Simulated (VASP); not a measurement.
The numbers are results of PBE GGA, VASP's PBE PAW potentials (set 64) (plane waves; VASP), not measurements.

Input for VASP

### INCAR
```
SYSTEM = Ga32NP31
PREC = Normal; ENCUT = 400; LREAL = Auto
LASPH = .True.; ISYM = 0; NELECT = 254.0
EDIFF = 1E-5; NELM = 100; NELMIN = 4
ALGO = Fast; LMAXMIX = 4
ISMEAR = 0; SIGMA = 0.05
GGA = PE
IBRION = 2; NSW = 60; ISIF = 2
EDIFFG = -0.03
LWAVE = .False.; LCHARG = .False.
```

**KPOINTS**
```
K-points
0
G
 1 1 1
0 0 0
```

**POSCAR**
```
Ga32NP31
1.0
 11.0671092084   0.0000000000   0.0000000000
  0.0000000000  11.0671092084   0.0000000000
  0.0000000000   0.0000000000  11.0671092084
Ga P N
32 31 1
Cart
  5.5335546042   0.0000000000   0.0000000000
  8.3003319063   2.7667773021   0.0000000000
  8.3003319063   0.0000000000   2.7667773021
  0.0000000000   0.0000000000   0.0000000000
  2.7667773021   2.7667773021   0.0000000000
  5.5335546042   5.5335546042   0.0000000000
  8.3003319063   8.3003319063   0.0000000000
  2.7667773021   0.0000000000   2.7667773021
  5.4836419417   2.8068291703   2.7519695100
  8.2949975597   5.5750230624   2.7812198796
  5.5335546042   0.0000000000   5.5335546042
  8.3030544152   2.7408802666   5.4856782898
  8.3003319063   0.0000000000   8.3003319063
  0.0000000000   5.5335546042   0.0000000000
  2.7667773021   8.3003319063   0.0000000000
  0.0000000000   2.7667773021   2.7667773021
  2.7667773021   5.5335546042   2.7667773021
  5.5335546042   8.3003319063   2.7667773021
  0.0000000000   0.0000000000   5.5335546042
  2.7667773021   2.7667773021   5.5335546042
  5.4914331866   5.5424414929   5.5566073927
  8.3003319063   8.3003319063   5.5335546042
  2.7667773021   0.0000000000   8.3003319063
  5.5335546042   2.7667773021   8.3003319063
  8.3003319063   5.5335546042   8.3003319063
  0.0000000000   8.3003319063   2.7667773021
  0.0000000000   5.5335546042   5.5335546042
  2.7667773021   8.3003319063   5.5335546042
  0.0000000000   2.7667773021   8.3003319063
  2.7667773021   5.5335546042   8.3003319063
  5.5335546042   8.3003319063   8.3003319063
  0.0000000000   8.3003319063   8.3003319063
  6.9169432552   1.3833886510   1.3833886510
  9.6837205574   4.1501659532   1.3833886510
  9.6837205574   1.3833886510   4.1501659532
  1.3833886510   1.3833886510   1.3833886510
  4.1501659532   4.1501659532   1.3833886510
  6.9169432552   6.9169432552   1.3833886510
  9.6837205574   9.6837205574   1.3833886510
  4.1501659532   1.3833886510   4.1501659532
  9.6837205574   6.9169432552   4.1501659532
  6.9169432552   1.3833886510   6.9169432552
  9.6837205574   4.1501659532   6.9169432552
  9.6837205574   1.3833886510   9.6837205574
  1.3833886510   6.9169432552   1.3833886510
  4.1501659532   9.6837205574   1.3833886510
  1.3833886510   4.1501659532   4.1501659532
  4.1501659532   6.9169432552   4.1501659532
  6.9169432552   9.6837205574   4.1501659532
  1.3833886510   1.3833886510   6.9169432552
  4.1501659532   4.1501659532   6.9169432552
  6.9169432552   6.9169432552   6.9169432552
  9.6837205574   9.6837205574   6.9169432552
  4.1501659532   1.3833886510   9.6837205574
  6.9169432552   4.1501659532   9.6837205574
  9.6837205574   6.9169432552   9.6837205574
  1.3833886510   9.6837205574   4.1501659532
  1.3833886510   6.9169432552   6.9169432552
  4.1501659532   9.6837205574   6.9169432552
  1.3833886510   4.1501659532   9.6837205574
  4.1501659532   6.9169432552   9.6837205574
  6.9169432552   9.6837205574   9.6837205574
  1.3833886510   9.6837205574   9.6837205574
  6.9603041891   4.1400616824   4.1469675586
```

POTCAR, in this order: Ga P N (PBE.64 set). Program: vasp_gam.

The run wrote:

**OUTCAR**
```
 ion  position               nearest neighbor table
   1  0.500  0.000  0.000-  33 2.40  46 2.40  54 2.40  62 2.40
   2  0.750  0.250  0.000-  33 2.40  34 2.40  44 2.40  55 2.40
   3  0.750  0.000  0.250-  33 2.40  35 2.40  39 2.40  49 2.40
   4  0.000  0.000  0.000-  36 2.40  39 2.40  44 2.40  63 2.40
   5  0.250  0.250  0.000-  36 2.40  37 2.40  54 2.40  60 2.40
   6  0.500  0.500  0.000-  37 2.40  38 2.40  55 2.40  61 2.40
   7  0.750  0.750  0.000-  38 2.40  39 2.40  56 2.40  62 2.40
   8  0.250  0.000  0.250-  36 2.40  40 2.40  46 2.40  57 2.40
   9  0.495  0.254  0.249-  37 2.34  40 2.40  64 2.43  33 2.44
  10  0.750  0.504  0.251-  41 2.37  38 2.38  64 2.39  34 2.43
  11  0.500  0.000  0.500-  40 2.40  42 2.40  49 2.40  59 2.40
  12  0.750  0.248  0.496-  35 2.35  64 2.36  42 2.41  43 2.44
  13  0.750  0.000  0.750-  42 2.40  44 2.40  53 2.40  62 2.40
  14  0.000  0.500  0.000-  34 2.40  45 2.40  56 2.40  60 2.40
  15  0.250  0.750  0.000-  45 2.40  46 2.40  61 2.40  63 2.40
  16  0.000  0.250  0.250-  34 2.40  35 2.40  36 2.40  47 2.40
  17  0.250  0.500  0.250-  37 2.40  45 2.40  47 2.40  48 2.40
  18  0.500  0.750  0.250-  38 2.40  46 2.40  48 2.40  49 2.40
  19  0.000  0.000  0.500-  35 2.40  50 2.40  53 2.40  57 2.40
  20  0.250  0.250  0.500-  40 2.40  47 2.40  50 2.40  51 2.40
  21  0.496  0.501  0.502-  51 2.36  48 2.38  52 2.40  64 2.47
  22  0.750  0.750  0.500-  41 2.40  49 2.40  52 2.40  53 2.40
  23  0.250  0.000  0.750-  50 2.40  54 2.40  59 2.40  63 2.40
  24  0.500  0.250  0.750-  42 2.40  51 2.40  54 2.40  55 2.40
  25  0.750  0.500  0.750-  43 2.40  52 2.40  55 2.40  56 2.40
  26  0.000  0.750  0.250-  39 2.40  41 2.40  45 2.40  57 2.40
  27  0.000  0.500  0.500-  41 2.40  43 2.40  47 2.40  58 2.40
  28  0.250  0.750  0.500-  48 2.40  57 2.40  58 2.40  59 2.40
  29  0.000  0.250  0.750-  43 2.40  44 2.40  50 2.40  60 2.40
  30  0.250  0.500  0.750-  51 2.40  58 2.40  60 2.40  61 2.40
  31  0.500  0.750  0.750-  52 2.40  59 2.40  61 2.40  62 2.40
  32  0.000  0.750  0.750-  53 2.40  56 2.40  58 2.40  63 2.40
  33  0.625  0.125  0.125-   1 2.40   2 2.40   3 2.40   9 2.44
  34  0.875  0.375  0.125-   2 2.40  14 2.40  16 2.40  10 2.43
  35  0.875  0.125  0.375-  12 2.35   3 2.40  16 2.40  19 2.40
  36  0.125  0.125  0.125-   4 2.40   5 2.40   8 2.40  16 2.40
  37  0.375  0.375  0.125-   9 2.34   6 2.40   5 2.40  17 2.40
  38  0.625  0.625  0.125-  10 2.38   7 2.40   6 2.40  18 2.40
  39  0.875  0.875  0.125-   3 2.40   4 2.40   7 2.40  26 2.40
...
```

### OSZICAR
```
...
RMM:   7    -0.293434315915E+03   -0.32432E-04   -0.45777E-04   328   0.349E-02    0.219E-02
RMM:   8    -0.293434299429E+03    0.16486E-04   -0.10400E-04   295   0.187E-02    0.682E-03
RMM:   9    -0.293434302911E+03   -0.34818E-05   -0.32311E-05   230   0.100E-02
   2 F= -.29343430E+03 E0= -.29339716E+03  d E =-.675733E+00
       N       E                     dE             d eps       ncg     rms          rms(c)
DAV:   1    -0.293865968972E+03   -0.43167E+00   -0.15445E+01   336   0.721E+00    0.208E+00
RMM:   2    -0.293970640432E+03   -0.10467E+00   -0.17678E+00   325   0.238E+00    0.116E+00
RMM:   3    -0.293961142437E+03    0.94980E-02   -0.23496E-01   341   0.930E-01    0.682E-01
RMM:   4    -0.293954828253E+03    0.63142E-02   -0.73160E-02   321   0.459E-01    0.288E-01
RMM:   5    -0.293954462924E+03    0.36533E-03   -0.19162E-02   337   0.215E-01    0.134E-01
RMM:   6    -0.293954729087E+03   -0.26616E-03   -0.28260E-03   339   0.997E-02    0.755E-02
RMM:   7    -0.293954806219E+03   -0.77132E-04   -0.94655E-04   321   0.552E-02    0.259E-02
RMM:   8    -0.293954806344E+03   -0.12555E-06   -0.22293E-04   327   0.270E-02    0.110E-02
RMM:   9    -0.293954814326E+03   -0.79815E-05   -0.67448E-05   255   0.130E-02
   3 F= -.29395481E+03 E0= -.29391901E+03  d E =-.119624E+01
       N       E                     dE             d eps       ncg     rms          rms(c)
DAV:   1    -0.294115632704E+03   -0.16083E+00   -0.99695E+00   336   0.598E+00    0.159E+00
RMM:   2    -0.294178130423E+03   -0.62498E-01   -0.76931E-01   320   0.183E+00    0.547E-01
RMM:   3    -0.294186438272E+03   -0.83078E-02   -0.12852E-01   332   0.777E-01    0.456E-01
RMM:   4    -0.294185052436E+03    0.13858E-02   -0.18412E-02   328   0.326E-01    0.281E-01
RMM:   5    -0.294184652859E+03    0.39958E-03   -0.41855E-03   323   0.148E-01    0.141E-01
RMM:   6    -0.294184748281E+03   -0.95422E-04   -0.24857E-03   326   0.928E-02    0.418E-02
RMM:   7    -0.294184721561E+03    0.26720E-04   -0.11465E-03   321   0.551E-02    0.457E-02
RMM:   8    -0.294184698084E+03    0.23478E-04   -0.21690E-04   333   0.277E-02    0.172E-02
RMM:   9    -0.294184690054E+03    0.80298E-05   -0.44436E-05   245   0.124E-02
   4 F= -.29418469E+03 E0= -.29414880E+03  d E =-.229876E+00
       N       E                     dE             d eps       ncg     rms          rms(c)
DAV:   1    -0.294195859872E+03   -0.11162E-01   -0.27250E+00   352   0.312E+00    0.823E-01
RMM:   2    -0.294213130722E+03   -0.17271E-01   -0.21281E-01   320   0.964E-01    0.300E-01
RMM:   3    -0.294215206832E+03   -0.20761E-02   -0.34805E-02   332   0.406E-01    0.233E-01
RMM:   4    -0.294214822635E+03    0.38420E-03   -0.50304E-03   325   0.171E-01    0.137E-01
RMM:   5    -0.294214726653E+03    0.95982E-04   -0.11746E-03   325   0.784E-02    0.683E-02
RMM:   6    -0.294214749668E+03   -0.23015E-04   -0.55172E-04   326   0.455E-02    0.199E-02
RMM:   7    -0.294214754732E+03   -0.50641E-05   -0.29408E-04   318   0.278E-02    0.207E-02
RMM:   8    -0.294214743915E+03    0.10818E-04   -0.55439E-05   254   0.141E-02    0.735E-03
RMM:   9    -0.294214743235E+03    0.67910E-06   -0.12223E-05   198   0.648E-03
   5 F= -.29421474E+03 E0= -.29417888E+03  d E =-.259929E+00
       N       E                     dE             d eps       ncg     rms          rms(c)
DAV:   1    -0.294270356980E+03   -0.55613E-01   -0.42651E+00   320   0.402E+00    0.115E+00
RMM:   2    -0.294294651466E+03   -0.24294E-01   -0.29943E-01   320   0.117E+00    0.334E-01
RMM:   3    -0.294297900222E+03   -0.32488E-02   -0.46853E-02   331   0.488E-01    0.243E-01
RMM:   4    -0.294297695226E+03    0.20500E-03   -0.68367E-03   329   0.199E-01    0.168E-01
RMM:   5    -0.294297617910E+03    0.77316E-04   -0.29482E-03   321   0.105E-01    0.410E-02
RMM:   6    -0.294297606003E+03    0.11907E-04   -0.50313E-04   332   0.495E-02    0.342E-02
RMM:   7    -0.294297637894E+03   -0.31891E-04   -0.36822E-04   320   0.300E-02    0.204E-02
RMM:   8    -0.294297620343E+03    0.17551E-04   -0.15406E-04   308   0.197E-02    0.105E-02
RMM:   9    -0.294297621070E+03   -0.72721E-06   -0.23303E-05   209   0.924E-03
   6 F= -.29429762E+03 E0= -.29426105E+03  d E =-.828778E-01
       N       E                     dE             d eps       ncg     rms          rms(c)
DAV:   1    -0.294298329215E+03   -0.70887E-03   -0.95852E-02   360   0.603E-01    0.168E-01
RMM:   2    -0.294298893021E+03   -0.56381E-03   -0.69787E-03   320   0.178E-01    0.503E-02
RMM:   3    -0.294298973652E+03   -0.80631E-04   -0.11123E-03   334   0.745E-02    0.361E-02
RMM:   4    -0.294298967945E+03    0.57074E-05   -0.15568E-04   320   0.303E-02    0.243E-02
RMM:   5    -0.294298966524E+03    0.14210E-05   -0.66082E-05   293   0.160E-02
   7 F= -.29429897E+03 E0= -.29426231E+03  d E =-.842233E-01
       N       E                     dE             d eps       ncg     rms          rms(c)
DAV:   1    -0.294308889556E+03   -0.99216E-02   -0.41339E-01   336   0.133E+00    0.413E-01
RMM:   2    -0.294311162170E+03   -0.22726E-02   -0.32569E-02   320   0.377E-01    0.121E-01
RMM:   3    -0.294311626644E+03   -0.46447E-03   -0.62858E-03   347   0.157E-01    0.826E-02
RMM:   4    -0.294311550443E+03    0.76201E-04   -0.67378E-04   321   0.605E-02    0.366E-02
RMM:   5    -0.294311568213E+03   -0.17770E-04   -0.29840E-04   321   0.335E-02    0.175E-02
RMM:   6    -0.294311558095E+03    0.10118E-04   -0.68027E-05   305   0.163E-02    0.877E-03
RMM:   7    -0.294311560942E+03   -0.28471E-05   -0.30477E-05   226   0.917E-03
   8 F= -.29431156E+03 E0= -.29427427E+03  d E =-.125944E-01
       N       E                     dE             d eps       ncg     rms          rms(c)
DAV:   1    -0.294311747998E+03   -0.18990E-03   -0.97022E-03   376   0.201E-01    0.628E-02
RMM:   2    -0.294311797370E+03   -0.49372E-04   -0.72284E-04   320   0.564E-02    0.187E-02
RMM:   3    -0.294311809252E+03   -0.11882E-04   -0.15150E-04   344   0.240E-02    0.124E-02
RMM:   4    -0.294311807777E+03    0.14748E-05   -0.15856E-05   194   0.928E-03
   9 F= -.29431181E+03 E0= -.29427442E+03  d E =-.128413E-01
       N       E                     dE             d eps       ncg     rms          rms(c)
DAV:   1    -0.294313447976E+03   -0.16387E-02   -0.20668E-01   336   0.876E-01    0.244E-01
RMM:   2    -0.294314483651E+03   -0.10357E-02   -0.12583E-02   320   0.241E-01    0.603E-02
RMM:   3    -0.294314656927E+03   -0.17328E-03   -0.21247E-03   325   0.106E-01    0.524E-02
RMM:   4    -0.294314659328E+03   -0.24017E-05   -0.34261E-04   341   0.451E-02    0.399E-02
RMM:   5    -0.294314654492E+03    0.48359E-05   -0.14959E-04   317   0.233E-02    0.110E-02
RMM:   6    -0.294314651852E+03    0.26405E-05   -0.23454E-05   207   0.111E-02
  10 F= -.29431465E+03 E0= -.29427690E+03  d E =-.284407E-02
       N       E                     dE             d eps       ncg     rms          rms(c)
DAV:   1    -0.294314669571E+03   -0.15079E-04   -0.87761E-03   376   0.181E-01    0.488E-02
RMM:   2    -0.294314717579E+03   -0.48008E-04   -0.56338E-04   320   0.510E-02    0.128E-02
RMM:   3    -0.294314724383E+03   -0.68037E-05   -0.90156E-05   317   0.221E-02    0.129E-02
RMM:   4    -0.294314724127E+03    0.25617E-06   -0.13743E-05   196   0.938E-03
  11 F= -.29431472E+03 E0= -.29427690E+03  d E =-.291635E-02
       N       E                     dE             d eps       ncg     rms          rms(c)
DAV:   1    -0.294315310648E+03   -0.58627E-03   -0.37444E-02   336   0.368E-01    0.122E-01
RMM:   2    -0.294315501634E+03   -0.19099E-03   -0.26712E-03   320   0.112E-01    0.343E-02
RMM:   3    -0.294315547939E+03   -0.46305E-04   -0.55465E-04   346   0.488E-02    0.274E-02
RMM:   4    -0.294315543191E+03    0.47474E-05   -0.57580E-05   280   0.190E-02
  12 F= -.29431554E+03 E0= -.29427746E+03  d E =-.819064E-03
```

OUTCAR:
```
------------------------ aborting loop because EDIFF is reached ----------------------------------------
  FORCE on cell =-STRESS in cart. coord.  units (eV):
  Direction    XX          YY          ZZ          XY          YZ          ZX
  --------------------------------------------------------------------------------------
  Total      -25.5575707    -25.5444065    -25.5475195      0.4887254     -0.8214067      0.5024225
  in kB      -30.2083891    -30.1928294    -30.1965088      0.5776608     -0.9708815      0.5938505
  external PRESSURE =     -30.1992424 kB  Pullay stress =       0.0000000 kB
  volume of cell :     1355.51
      direct lattice vectors                 reciprocal lattice vectors
    11.067109208  0.000000000  0.000000000     0.090357832  0.000000000  0.000000000
     0.000000000 11.067109208  0.000000000     0.000000000  0.090357832  0.000000000
     0.000000000  0.000000000 11.067109208     0.000000000  0.000000000  0.090357832
  FREE ENERGIE OF THE ION-ELECTRON SYSTEM (eV)
  ---------------------------------------------------
  free  energy   TOTEN  =      -294.3155431913 eV

  energy  without entropy=     -294.2393670120  energy(sigma->0) =     -294.27745510

 reached required accuracy - stopping structural energy minimisation
```
(Selected blocks of OUTCAR.)

CONTCAR:
```
Ga32NP31
   1.00000000000000
    11.0671092083999998    0.0000000000000000    0.0000000000000000
     0.0000000000000000   11.0671092083999998    0.0000000000000000
     0.0000000000000000    0.0000000000000000   11.0671092083999998
  Ga              P               N
    32    31     1
Direct
     0.5002719614383925    0.0024852011493951    0.0023870702309109
     0.7498441694353293    0.2501726698763948    0.0013448732650873
     0.7497176865274994    0.0010867325181914    0.2497360368752778
     0.9997871423799946    0.0000765907469269    0.9999162814378146
     0.2520936248092411    0.2506149668644039    0.0018910578480669
     0.4996638947182597    0.5005671470032917    0.0012041077022807
     0.7494146203338412    0.7478549891844304    0.0019331638298880
     0.2521122523616833    0.0023181456770448    0.2504895632336543
     0.5154141094971321    0.2658813689136446    0.2652904441841391
     0.7344834068040514    0.4846635106940521    0.2656727082130840
     0.4995366601099025    0.0015589918999749    0.5001093912068080
     0.7343828704895934    0.2656268133926811    0.4841137185864461
     0.7495188765100516    0.0024096923918955    0.7478282835815472
     0.9973183944818983    0.4997123522983727    0.0023567671929326
     0.2497140638495984    0.7501857476823544    0.0000590081891043
     0.9989182437647177    0.2499816829709292    0.2497546267895764
     0.2507548395194676    0.5002066867476689    0.2499567960433693
     0.4998228944977777    0.7489978650592763    0.2500811230521746
     0.9973562406629972    0.0023957390244085    0.4995151387293901
     0.2508539926035375    0.2498954316365712    0.5000912058789767
     0.5151854372097500    0.4846548855069518    0.4846468926977568
     0.7497709382339732    0.7490825804187635    0.5001628761469147
     0.2498079216884599    0.9999591631543522    0.7500932074736534
     0.5000608556769740    0.2500568877637228    0.7489023913641778
     0.7498087317724814    0.4999574158952427    0.7488959359143764
     0.9976922585726256    0.7481786549095073    0.2506707848996465
     0.9985073886277406    0.5003056193574018    0.5003428070900604
     0.2520341131083733    0.7478348064240421    0.4994774710499003
     0.9975969704878231    0.2504382770986422    0.7478042603413503
     0.2520989188140343    0.4993841671708330    0.7479357626187800
     0.5005211369949676    0.7480770324580969    0.7478804577612330
     0.0000080946268957    0.7500879386952191    0.7501853106918648
     0.6244955273559705    0.1300023089149061    0.1298896893586923
     0.8700488238975483    0.3755545283296046    0.1300294446847154
     0.8700644753786786    0.1299089897754817    0.3750854606023291
     0.1253865795703800    0.1252969309216484    0.1250138960107428
     0.3798612854233074    0.3748520258004777    0.1297087738652496
     0.6255074911362808    0.6200647599962670    0.1299251303487543
     0.8746520129304307    0.8747255967433847    0.1250965759971401
     0.3800252563802868    0.1301855145140455    0.3744027105940313
     0.8701107754892314    0.6202023704552113    0.3746834750887604
     0.6255467582637343    0.1300012770837383    0.6197903365535252
     0.8700279524934446    0.3744747530913680    0.6198273091235839
     0.8746209248792867    0.1254851369719265    0.8749123189871726
     0.1247573856900491    0.6246538635015039    0.1253753946038712
     0.3754991638283637    0.8750480857998787    0.1253721012876848
     0.1249831423311806    0.3749609732106430    0.3749574494064110
     0.3799357214356723    0.6199757341585744    0.3750377659588615
     0.6250049531297569    0.8750681482261851    0.3749660854374415
     0.1248978425256313    0.1252479001214755    0.6244982952470342
     0.3799709834426538    0.3749797554471369    0.6200226500680864
     0.6247473608849953    0.6200617218720094    0.6200733366218414
     0.8746232667382448    0.8750496161786404    0.6246063084747404
     0.3755657072048657    0.1253576451565216    0.8748762641252825
     0.6250758111302670    0.3750063534592092    0.8750473873093584
     0.8745846684184579    0.6244677094123675    0.8748576748799413
     0.1251540757955837    0.8751366052521357    0.3751243169391261
     0.1253471066485239    0.6245333011377788    0.6246640187330263
     0.3754729202949577    0.8747709888914691    0.6245248889301636
     0.1247420064982235    0.3749642734160420    0.8749338755902456
     0.3754308192660178    0.6247749357889852    0.8746068437996196
     0.6250998785488009    0.8752938277485377    0.8749715127454986
     0.1250447161452779    0.8749749085680893    0.8749473018016223
     0.6250078962348284    0.3751257054700750    0.3748768827052061
```

At this cut-off the stress carries a Pulay error, which pulls relaxed volumes low. The cell is charged, with a uniform compensating background. The supercell is sampled at Γ alone, which is coarse: total energies, pressure and levels can be off, energies of defects by several tenths of an eV.

The cell is a supercell with a defect, built from GaP (zinc blende): N_P, charge +2. N has as many valence electrons as P, so the two missing electrons leave holes at the top of the valence band, shared by three nearly degenerate levels with fractional occupations, rather than an emptied deep level of the defect. The energy and pressure carry no correction for the charge. The run is not spin-polarised, so no state with unpaired spins was tried.
